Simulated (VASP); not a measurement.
# CaHBr (P1) in VASP: a series of runs

The runs below take CaHBr through single point, with PBEsol.

Everything below comes from runs of VASP 6.6.1. Logs are shortened: lines on timing, memory, paths and dates and some standing lists are left out, and cuts for length are marked.

## 1. The cell of the first run

The typed cell holds 6 atoms: a = 3.942 Å, b = 3.810 Å, c = 7.968 Å, α = 90.77°, β = 91.34°, γ = 91.86°.

## 2. Single point, PBEsol

INCAR

```
SYSTEM = CaHBr
  PREC = Accurate
  ENCUT = 400
  EDIFF = 1E-6
  ISMEAR = -1
  SIGMA = 0.1
  LREAL = .FALSE.
  LASPH = .TRUE.
  NELM = 120
  ALGO = Normal
  ISIF = 2
  LWAVE = .FALSE.
  LCHARG = .FALSE.
  GGA = PS
  NBANDS = 27
  GGA_COMPAT = .FALSE.
```

KPOINTS

```
regular mesh
0
G
  4 4 2
  0 0 0
```

POSCAR

```
CaHBr
1.0
    3.9412220000     -0.0629910000     -0.0460250000
   -0.0629910000      3.8097200000     -0.0260820000
   -0.0943760000     -0.0534830000      7.9675760000
Ca H Br
2 2 2
Direct
    0.0118216483      0.5089596069      0.1363785894
    0.4901218163     -0.0046789863      0.8442890057
   -0.0554416636      0.1221582806     -0.0273138995
    0.5565233062      0.5685482975      0.0182087829
    1.0009610621      0.5318109447      0.6721248628
    0.4770260154      0.9816692448      0.3327339481
```

Potentials or basis: VASP PAW PBE potentials, release 64 (Ca_sv, H, Br).

Launch:

```bash
$ cat potpaw_PBE.64/Ca_sv/POTCAR potpaw_PBE.64/H/POTCAR potpaw_PBE.64/Br/POTCAR > POTCAR
$ mpirun -np 1 vasp_std > vasp.out
```

OUTCAR:

```text
SYSTEM = CaHBr
   PREC = Accurate
   ENCUT = 400
   EDIFF = 1E-6
   ISMEAR = -1
   LREAL = .FALSE.
   LASPH = .TRUE.
   NELM = 120
   ISIF = 2
   GGA = PS

 ion  position               nearest neighbor table
   1  0.012  0.509  0.136-   3 1.96   4 2.03   6 2.94
   2  0.490  0.995  0.844-   5 2.88
   3  0.945  0.122  0.973-   1 1.96
   4  0.557  0.569  0.018-   1 2.03
   5  0.001  0.532  0.672-   2 2.88
   6  0.477  0.982  0.333-   1 2.94

  LATTYP: Found a triclinic cell.
 ALAT       =     3.9419940411
 B/A-ratio  =     1.4131523647
 C/A-ratio  =     2.0213917955
 COS(alpha) =     0.0074270150
 COS(beta)  =     0.0234088180
 COS(gamma) =     0.7298168299

  Lattice vectors:

 A1 = (   3.9412220000,  -0.0629910000,  -0.0460250000)
 A2 = (   4.0042130000,  -3.8727110000,  -0.0199430000)
 A3 = (   0.0943760000,   0.0534830000,  -7.9675760000)

Analysis of symmetry for initial positions (statically):
=====================================================================
 Subroutine PRICEL returns:
 Original cell was already a primitive cell.

 Routine SETGRP: Setting up the symmetry group for a
 triclinic supercell.

 Subroutine GETGRP returns: Found  1 space group operations
 (whereof  1 operations were pure point group operations)
 out of a pool of  2 trial point group operations.

The static configuration has the point symmetry C_1 .

Analysis of symmetry for dynamics (positions and initial velocities):
=====================================================================
 Subroutine PRICEL returns:
 Original cell was already a primitive cell.

 Routine SETGRP: Setting up the symmetry group for a
 triclinic supercell.

 Subroutine GETGRP returns: Found  1 space group operations
 (whereof  1 operations were pure point group operations)
 out of a pool of  2 trial point group operations.

The dynamic configuration has the point symmetry C_1 .

 Subroutine INISYM returns: Found  1 space group operations
 (whereof  1 operations are pure point group operations),
 and found     1 'primitive' translations

[... 93 lines left out ...]
   LSORBIT =      F    spin-orbit coupling
   LASPH  =      T    aspherical Exc in radial PAW
   ENCUT  =  400.0 eV  29.40 Ry    5.42 a.u.   6.43  6.21 12.99*2*pi/ulx,y,z
   NELM   =    120;   NELMIN=  2; NELMDL= -5     # of ELM steps
   EDIFF  = 0.1E-05   stopping-criterion for ELM
   LREAL  =      F    real-space projection
   EDIFFG = 0.1E-04   stopping-criterion for IOM
   NSW    =      0    number of steps for IOM
   IBRION =     -1    ionic relax: 0-MD 1-quasi-New 2-CG
   NFREE  =      0    steps in history (QN), initial steepest desc. (CG)
   ISIF   =      2    stress and relaxation
   ISYM   =      2    0-nonsym 1-usesym 2-fastsym
   POTIM  = 0.5000    time-step for ionic-motion
   TEBEG  =    0.0;   TEEND  =   0.0 temperature during run
   PSTRESS=    0.0 pullay stress
   NELECT =      36.0000    total number of electrons
   NUPDOWN=      -1.0000    fix difference up-down
   EMIN   =  10.00;   EMAX   =-10.00  energy-range for DOS
   EFERMI =   0.00;   METHOD = LEGACY
   ISMEAR =    -1;   SIGMA  =   0.10  broadening in eV -4-tet -1-fermi 0-gaus
   EFERMI_NEDOS =   21; number of points for ismear=-14 and -15
   IALGO  =     38    algorithm
   IMIX   =      4    mixing-type and parameters
     AMIX     =   0.40;   BMIX     =  1.00
     AMIX_MAG =   1.60;   BMIX_MAG =  1.00
  volume/ion in A,a.u.               =      19.93       134.49
  Fermi-wavevector in a.u.,A,eV,Ry     =   1.097213  2.073432 16.379731  1.203876
  Thomas-Fermi vector in A             =   2.233569
   LORBIT       =      0    0 simple, 1 ext, 2 COOP (PROOUT), +10 PAW based schemes
   GGA     = PS    functional components
   LHFCALC =     F    Hartree Fock is set to
   AEXX    =    0.0000 exact exchange contribution
   IVDW    =     0    specifies the selected vdW correction
   LEPSILON=     F    determine dielectric tensor
   LRPA    =     F    only Hartree local field effects (RPA)
 non-spin polarized calculation
  energy-cutoff  :      400.00
  volume of cell :      119.58
 maximum number of plane-waves:      2185
 NGX is ok and might be reduce to    28
   NGX = 13   NGY = 13   NGZ = 25

 number of electron      36.0000002 magnetization

 Free energy of the ion-electron system (eV)
  ---------------------------------------------------
  ext. energy  EPLUGINS =         0.00000000
  ---------------------------------------------------
  free energy    TOTEN  =       -21.91963361 eV

  energy without entropy =      -21.91963360  energy(sigma->0) =      -21.91963360

 E-fermi :   2.6524     XC(G=0):  -9.0058

 val. band max:        0.9109924333   @ k =   0.0000   0.0000   0.5000
 cond. band min:       4.3348978089   @ k =   0.5000   0.5000  -0.0000
 fundamental gap:      3.4239053756
 Fermi energy:         2.6524140052

 k-point     1 :       0.0000    0.0000    0.0000
  band No.  band energies     occupation
      1     -38.0753      2.00000
      2     -37.8655      2.00000
      3     -19.2675      2.00000
      4     -19.1529      2.00000
      5     -19.1313      2.00000
      6     -19.0245      2.00000
[... 589 lines left out ...]
     26       7.8389      0.00000
     27       8.1330      0.00000

------------------------ aborting loop because EDIFF is reached ----------------------------------------

  FORCE on cell =-STRESS in cart. coord.  units (eV):
  Direction    XX          YY          ZZ          XY          YZ          ZX
  --------------------------------------------------------------------------------------
  -------------------------------------------------------------------------------------
  Total       -1.0496213      0.9248516      0.4602228      0.8117773      1.0081773      0.8636515
  in kB      -14.0633568     12.3916301      6.1662977     10.8766037     13.5080701     11.5716400
  external PRESSURE =       1.4981903 kB  Pullay stress =       0.0000000 kB

 VOLUME and BASIS-vectors are now :
 -----------------------------------------------------------------------------
  energy-cutoff  :      400.00
  volume of cell :      119.58
      direct lattice vectors                 reciprocal lattice vectors
     3.941222000 -0.062991000 -0.046025000     0.253831264  0.004217696  0.003034945
    -0.062991000  3.809720000 -0.026082000     0.004217697  0.262568627  0.001812472
    -0.094376000 -0.053483000  7.967576000     0.001480072  0.000883887  0.125532151

 POSITION                                       TOTAL-FORCE (eV/Angst)
 -----------------------------------------------------------------------------------
      0.00166      1.93096      1.07279         0.420691      0.792621      1.647736
      1.78930      3.71587      6.67842        -0.168419      0.684115     -0.781624
      3.62322      0.35387      7.70329         0.700902     -1.281790     -0.030657
      2.15585      2.12998      0.10464        -0.952622     -0.392560     -0.569634
     -0.09314      1.99004      5.34129        -0.116775     -0.101641      0.288602
      1.78683      3.69204      2.60352         0.116223      0.299255     -0.554423
 -----------------------------------------------------------------------------------
    total drift:                               -0.000223      0.000221      0.000092

  FREE ENERGIE OF THE ION-ELECTRON SYSTEM (eV)
  ---------------------------------------------------
  free  energy   TOTEN  =       -21.9196336096 eV

  energy  without entropy=      -21.9196335962  energy(sigma->0) =      -21.91963360
```

OSZICAR:

```text
N       E                     dE             d eps       ncg     rms          rms(c)
DAV:   1     0.266310625611E+03    0.26631E+03   -0.15015E+04  1080   0.101E+03
DAV:   2    -0.292308143110E+01   -0.26923E+03   -0.26245E+03  1284   0.301E+02
DAV:   3    -0.221228327821E+02   -0.19200E+02   -0.19090E+02  1650   0.684E+01
DAV:   4    -0.231994036781E+02   -0.10766E+01   -0.10728E+01  1792   0.136E+01
DAV:   5    -0.232281860277E+02   -0.28782E-01   -0.28781E-01  1565   0.156E+00    0.779E+00
DAV:   6    -0.222013445189E+02    0.10268E+01   -0.11889E+00  1354   0.546E+00    0.407E+00
DAV:   7    -0.219011219776E+02    0.30022E+00   -0.13888E+00  1384   0.576E+00    0.898E-01
DAV:   8    -0.219165695900E+02   -0.15448E-01   -0.14294E-01  1384   0.203E+00    0.567E-01
DAV:   9    -0.219184154636E+02   -0.18459E-02   -0.11399E-02  1693   0.532E-01    0.212E-01
DAV:  10    -0.219194647807E+02   -0.10493E-02   -0.18136E-03  1424   0.224E-01    0.745E-02
DAV:  11    -0.219196147651E+02   -0.14998E-03   -0.23887E-04  1376   0.835E-02    0.450E-02
DAV:  12    -0.219196334264E+02   -0.18661E-04   -0.73596E-05  1424   0.386E-02    0.136E-02
DAV:  13    -0.219196335709E+02   -0.14446E-06   -0.16448E-05  1296   0.181E-02    0.453E-03
DAV:  14    -0.219196336096E+02   -0.38750E-07   -0.77313E-07   896   0.565E-03
   1 F= -.21919634E+02 E0= -.21919634E+02  d E =-.133870E-07
```

Run time: 83 s. Hardware: 1 thread of Intel Xeon 8481C, shared host; peak memory 0.21 GiB.

Results:

| Property | Result |
| --- | --- |
| Free energy | -21.9196 eV |
| Pressure | 0.1 GPa |
| Largest force | 1.876 eV/Å |
| Band gap on the k mesh | 3.42 eV (least direct gap 3.80 eV) |

Forces in eV/Å, atoms in the order of the input:
```
Ca   0.421  0.793  1.648
Ca  -0.168  0.684 -0.782
H    0.701 -1.282 -0.031
H   -0.953 -0.393 -0.570
Br  -0.117 -0.102  0.289
Br   0.116  0.299 -0.554
```

Caveat: the PAW data sets were made with another functional, which shifts forces and pressure a little.

## 3. Single point, PBEsol

This run uses another cell than the first one, of 20.14 Å³/atom.

INCAR

```
  PREC = Accurate
  ENCUT = 400
  EDIFF = 1E-6
  ISMEAR = -1
  SIGMA = 0.1
  LREAL = False
  LASPH = True
  NELM = 120
  ALGO = Normal
  ISIF = 2
  LWAVE = False
  LCHARG = True
  GGA = PS
  LELF = True
  LVHAR = True
  NBANDS = 27
  GGA_COMPAT = False
```

KPOINTS

```
Automatic mesh
0
Gamma
  4 4 2
```

POSCAR

```
CaHBr
1.0
    3.9547800000     -0.0632070000     -0.0461830000
   -0.0632070000      3.8228260000     -0.0261720000
   -0.0947010000     -0.0536670000      7.9949840000
Ca H Br
2 2 2
Direct
    0.0109969370      0.5096822300      0.1314662137
    0.4933597229      0.0012050793      0.8353554393
    0.0075624136      0.0150484682     -0.0579559504
    0.3845034569      0.5669857831     -0.0256268587
    1.0008421613      0.5302535230      0.6734440855
    0.4587810009      0.9841765943      0.3309054468
```

Potentials or basis: VASP PAW PBE potentials, release 64 (Ca_sv, H, Br).

Launch:

```bash
$ cat potpaw_PBE.64/Ca_sv/POTCAR potpaw_PBE.64/H/POTCAR potpaw_PBE.64/Br/POTCAR > POTCAR
$ mpirun -np 1 vasp_std > vasp.out
```

OUTCAR:

```text
PREC = Accurate
   ENCUT = 400
   EDIFF = 1E-6
   ISMEAR = -1
   LREAL = False
   LASPH = True
   NELM = 120
   ISIF = 2
   GGA = PS

 ion  position               nearest neighbor table
   1  0.011  0.510  0.131-   4 1.97   6 2.92
   2  0.493  0.001  0.835-   5 2.88
   3  0.008  0.015  0.942-
   4  0.385  0.567  0.974-   1 1.97
   5  0.001  0.530  0.673-   2 2.88
   6  0.459  0.984  0.331-   1 2.92

[... 802 lines left out ...]
  --------------------------------------------------------------------------------------
  -------------------------------------------------------------------------------------
  Total       -0.6978396     -0.0534635      0.1273280      0.9553661      0.1832270      0.1209617
  in kB       -9.2541744     -0.7089891      1.6885197     12.6692793      2.4298060      1.6040947
  external PRESSURE =      -2.7582146 kB  Pullay stress =       0.0000000 kB

 VOLUME and BASIS-vectors are now :
 -----------------------------------------------------------------------------
  energy-cutoff  :      400.00
  volume of cell :      120.82
      direct lattice vectors                 reciprocal lattice vectors
     3.954780000 -0.063207000 -0.046183000     0.252961063  0.004203191  0.003024551
    -0.063207000  3.822826000 -0.026172000     0.004203191  0.261668448  0.001806258
    -0.094701000 -0.053667000  7.994984000     0.001474988  0.000880865  0.125101808

 POSITION                                       TOTAL-FORCE (eV/Angst)
 -----------------------------------------------------------------------------------
     -0.00118      1.94068      1.03722        -0.853351     -0.014285      0.795719
      1.87194     -0.07141      6.65584         0.003019      0.721708     -1.163086
     -0.06026      0.00649      7.53088        -0.340474      0.077357      1.202981
      1.39252      2.09089      7.75750         1.345757     -0.729688      0.107706
     -0.09396      1.99087      5.37026        -0.326355     -0.265877     -0.170135
      1.72083      3.71558      2.59864         0.171404      0.210786     -0.773186
 -----------------------------------------------------------------------------------
    total drift:                               -0.000418      0.000014      0.000045

  FREE ENERGIE OF THE ION-ELECTRON SYSTEM (eV)
  ---------------------------------------------------
  free  energy   TOTEN  =       -21.8557367039 eV

  energy  without entropy=      -21.8557366832  energy(sigma->0) =      -21.85573669
```

Wall time 46 s (1 thread of Intel Xeon (Emerald Rapids), shared host); peak memory 0.21 GiB.

What came out:

```yaml
Free_energy: -21.8557 eV
Pressure: -0.3 GPa
Largest_force: 1.535 eV/Å
Band_gap_on_the_k_mesh: 3.32 eV (least direct gap 3.62 eV)
```

Forces in eV/Å, atoms in the order of the input:
```
Ca  -0.853 -0.014  0.796
Ca   0.003  0.722 -1.163
H   -0.340  0.077  1.203
H    1.346 -0.730  0.108
Br  -0.326 -0.266 -0.170
Br   0.171  0.211 -0.773
```

Levels at points of the mesh, in eV from the valence-band top:
```
           k point  band 16  band 17  band 18  band 19  band 20  band 21
(0.00, 0.00, 0.00)    -0.95    -0.79    -0.42     3.86     4.01     4.32
(0.50, 0.00, 0.00)    -0.80    -0.59    -0.17     4.02     4.21     4.70
(0.00, 0.50, 0.00)    -0.99    -0.54    -0.39     4.00     4.22     4.51
(0.50, 0.50, 0.00)    -1.64    -1.18    -1.05     3.32     3.68     6.05
(0.00, 0.00, 0.50)    -0.71    -0.55     0.00     3.62     3.90     4.30
(0.50, 0.00, 0.50)    -0.92    -0.81    -0.58     4.36     4.66     4.76
(0.00, 0.50, 0.50)    -1.08    -0.94    -0.73     4.27     4.63     4.66
(0.50, 0.50, 0.50)    -1.76    -1.15    -0.99     3.86     4.38     5.28
```

Caveat: the PAW data sets were made with another functional, which shifts forces and pressure a little. A k mesh can miss the band edges.

## 4. Single point, PBEsol

This run uses another cell than the first one, of 20.30 Å³/atom.

INCAR

```
SYSTEM = CaHBr
ALGO = Normal
EDIFF = 1E-6
ENCUT = 400
GGA = PS
GGA_COMPAT = .FALSE.
ISIF = 2
ISMEAR = -1
LASPH = .TRUE.
LCHARG = .TRUE.
LELF = .TRUE.
LREAL = .FALSE.
LVHAR = .TRUE.
LWAVE = .FALSE.
NBANDS = 27
NELM = 120
PREC = Accurate
SIGMA = 0.1
```

KPOINTS

```
k-points
0
G
  4 4 2
  0 0 0
```

POSCAR

```
CaHBr
1.0
    3.9651520000     -0.0633730000     -0.0463040000
   -0.0633730000      3.8328520000     -0.0262410000
   -0.0949490000     -0.0538080000      8.0159520000
Ca H Br
2 2 2
Direct
    0.0118970893      0.5108738164      0.1261852270
    0.4906651864      0.0134136636      0.8242949495
    0.0043483757     -0.0334183885      0.0214409237
    0.4798837288      0.4483825145     -0.0234696338
    1.0050608893      0.5260359659      0.6748119312
    0.4398927576      0.9943597063      0.3310523550
```

Launch:

```bash
$ cat potpaw_PBE.64/Ca_sv/POTCAR potpaw_PBE.64/H/POTCAR potpaw_PBE.64/Br/POTCAR > POTCAR
$ mpirun -np 1 vasp_std > vasp.out
```

Run time: 36 s. Hardware: 1 thread of Intel Xeon (Emerald Rapids), shared host; peak memory 0.21 GiB.

It converged, with:

- Free energy: -22.1466 eV
- Pressure: -0.6 GPa
- Largest force: 1.689 eV/Å
- Band gap on the k mesh: 3.34 eV (least direct gap 3.72 eV)

Forces in eV/Å, atoms in the order of the input:
```
Ca  -0.237 -1.060  1.293
Ca   0.162 -0.542 -0.205
H   -0.152  1.030 -1.127
H    0.254  0.730  0.310
Br  -0.285 -0.240  0.135
Br   0.259  0.081 -0.406
```

Stress tensor (GPa, compression positive):
```
-2.53  0.75  0.73
 0.75  1.55  0.50
 0.73  0.50 -0.85
```

Levels at points of the mesh, in eV from the valence-band top:
```csv
k point,band 14,band 15,band 16,band 17,band 18,band 19,band 20,band 21,band 22,band 23
"(0.00, 0.00, 0.00)",-1.38,-1.12,-0.78,-0.44,-0.25,3.75,4.42,4.79,4.92,5.24
"(0.50, 0.00, 0.00)",-1.90,-1.43,-0.56,-0.44,-0.23,4.02,4.31,4.83,5.28,5.41
"(0.00, 0.50, 0.00)",-1.99,-1.63,-0.52,-0.45,-0.23,4.12,4.61,4.73,5.04,5.23
"(0.50, 0.50, 0.00)",-1.85,-1.79,-1.50,-1.17,-1.01,3.34,4.08,6.09,6.30,6.59
"(0.00, 0.00, 0.50)",-1.39,-0.83,-0.44,-0.31,0.00,3.72,3.96,4.80,4.93,5.31
"(0.50, 0.00, 0.50)",-1.57,-1.45,-1.14,-0.83,-0.27,4.45,4.58,4.92,5.30,5.65
"(0.00, 0.50, 0.50)",-1.61,-1.56,-1.08,-0.72,-0.36,4.58,4.75,4.81,5.12,5.53
"(0.50, 0.50, 0.50)",-1.95,-1.76,-1.44,-1.14,-0.97,3.94,4.74,5.43,5.59,6.48
```

Caveat: the PAW data sets were made with another functional, which shifts forces and pressure a little.

## 5. Summary

```csv
cell,gap on the mesh (eV),pressure (GPa),largest force (eV/Å)
"a = 3.942, b = 3.810, c = 7.968 Å, angles 90.8, 91.3, 91.9°, 6 atoms, atomic positions A",3.42,0.1,1.88
"a = 3.956, b = 3.823, c = 7.996 Å, angles 90.8, 91.3, 91.9°, 6 atoms, atomic positions B",3.32,-0.3,1.53
"a = 3.966, b = 3.833, c = 8.017 Å, angles 90.8, 91.3, 91.9°, 6 atoms, atomic positions C",3.34,-0.6,1.69
```

Alike in all rows: task single point; level PBEsol; potentials or basis VASP PAW PBE potentials, release 64 (Ca_sv, H, Br); no spin polarisation; k mesh 4 × 4 × 2; cutoff (eV) 400; smearing fermi-dirac 0.1 eV.

Caveats: the PAW data sets were made with another functional, which shifts forces and pressure a little.

Absolute energies hang on the potentials; compare differences alone.
